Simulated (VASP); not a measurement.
Computed with PBEsol GGA, VASP's PBE PAW potentials (set 64) (plane waves; VASP).

VASP ran on this input.

INCAR:
```
! general
SYSTEM  = TiCo
PREC    = Accurate
ENCUT   = 500
LREAL   = .False.
LASPH   = .True.   ! aspherical one-centre terms

! electronic loop
EDIFF   = 1E-6   ! SCF stop (eV)
NELM    = 100   ! most electronic steps
ALGO    = Normal   ! blocked Davidson
LMAXMIX = 4

! smearing
ISMEAR  = 1   ! Methfessel-Paxton
SIGMA   = 0.1

! functional
GGA     = PS   ! PBEsol

! ions
IBRION  = 2   ! conjugate gradients
NSW     = 40
ISIF    = 3   ! ions, shape and volume
EDIFFG  = -0.02   ! ionic stop
PSTRESS = 300

! output
LWAVE   = .False.
LCHARG  = .False.
```

**KPOINTS**
```
Automatic
0
gamma
 13 13 13
```

### POSCAR
```
TiCo
1
    2.8473435527     0.0000000000     0.0000000000
    0.0000000000     2.8473435527     0.0000000000
    0.0000000000     0.0000000000     2.8473435527
Ti Co
1 1
Direct
  0.0000000000   0.0000000000   0.0000000000
  0.5000000000   0.5000000000   0.5000000000
```

POTCAR, in this order: Ti_sv Co (PBE.64 set). Program: vasp_std.

Energy and stress use the plane-wave basis of the starting cell.

Question: Estimate the energy per atom (σ→0), volume per atom, band gap (on the k-mesh).

Answer: 
* **energy per atom (σ→0)**: -8.325 eV/atom
* **band gap (on the k-mesh)**: none (metal, semimetal or under 0.01 eV)
* **volume per atom**: 11.15 Å³/atom

**OSZICAR**
```
...
DAV:   1    -0.166508301758E+02    0.34245E-02   -0.46671E-03  2502   0.112E+00    0.136E-01
DAV:   2    -0.166510719728E+02   -0.24180E-03   -0.40818E-03  3074   0.891E-01    0.226E-01
DAV:   3    -0.166506422151E+02    0.42976E-03   -0.30372E-03  3452   0.709E-01    0.510E-02
DAV:   4    -0.166506233446E+02    0.18871E-04   -0.90732E-05  3192   0.106E-01    0.188E-02
DAV:   5    -0.166506246954E+02   -0.13508E-05   -0.11123E-05  2998   0.249E-02    0.111E-02
DAV:   6    -0.166506266755E+02   -0.19801E-05   -0.45921E-06  2566   0.134E-02    0.761E-03
DAV:   7    -0.166506270967E+02   -0.42122E-06   -0.20097E-06  1800   0.148E-02
   4 F= -.12474201E+02 E0= -.12474456E+02  d E =-.250602E-01
```

The compound is TiCo in the CsCl type structure. This run relaxes it under an external pressure of 30 GPa. F and E0 in the last OSZICAR line include the pressure–volume term (they are enthalpies per cell); the energy per atom above leaves it out. Symmetry was kept, so distortions that lower it aren't found. The run is not spin-polarised, so no magnetic state was tried. The electron count is odd and the run is not spin-polarised, which forces a metal.
